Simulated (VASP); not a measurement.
Write the native input for VASP 6.6.1 that does the following.

```yaml
Task: single point
Functional: PBE
Dispersion: D3(BJ)
Potentials_or_basis: VASP PAW PBE potentials, release 64 (Re, Se)
Cutoff: 520 eV
k_mesh: 15 × 15 × 1
Occupations: gaussian, width 0.1 eV
Spin: no spin polarisation
Dipole_correction: yes
Further_INCAR_settings: ALGO = Fast; EDIFF = 1e-06; NBANDS = 16
```

The structure of ReSe2 lies in POSCAR:

```
ReSe2
1.0
    3.3505011741      0.0000000000      0.0000000000
   -1.6752505871      2.9016191322      0.0000000000
    0.0000000000      0.0000000000     32.0000000000
Re Se
1 2
Direct
    0.0000000000      0.0000000000      0.5000000000
    0.3333333333      0.6666666667      0.5521626518
    0.6666666667      0.3333333333      0.4478373482
```

The cell was built by a generator and needn't be a form met in nature.

The cell isn't the ideal one: biaxial strain +0.070, atoms relaxed.

These files were run (other wordings do the same):

INCAR

```
PREC = Accurate
ENCUT = 520
EDIFF = 1E-6
ISMEAR = 0
SIGMA = 0.1
LREAL = False
LASPH = True
NELM = 100
ALGO = Fast
ISIF = 2
LWAVE = False
LCHARG = False
LDIPOL = True
IDIPOL = 3
DIPOL = 0.5 0.5 0.500
GGA = PE
IVDW = 12
NBANDS = 16
```

KPOINTS

```
regular mesh
0
Gamma
  15 15 1
```

Potentials or basis: VASP PAW PBE potentials, release 64 (Re, Se).

Launch:

```sh
$ cat potpaw_PBE.64/Re/POTCAR potpaw_PBE.64/Se/POTCAR > POTCAR
$ mpirun -np 1 vasp_std > vasp.out
```

Results of the run:

```yaml
Largest_force: 0.026 eV/Å
Band_gap_on_the_k_mesh: none (metal or under the smearing width)
Dispersion_energy_per_atom: -0.311 eV
```

Run time: 2.9 min on 1 thread of Intel(R) Xeon(R) Platinum 8488C (Sapphire Rapids) (shared host), peak memory 0.54 GiB.
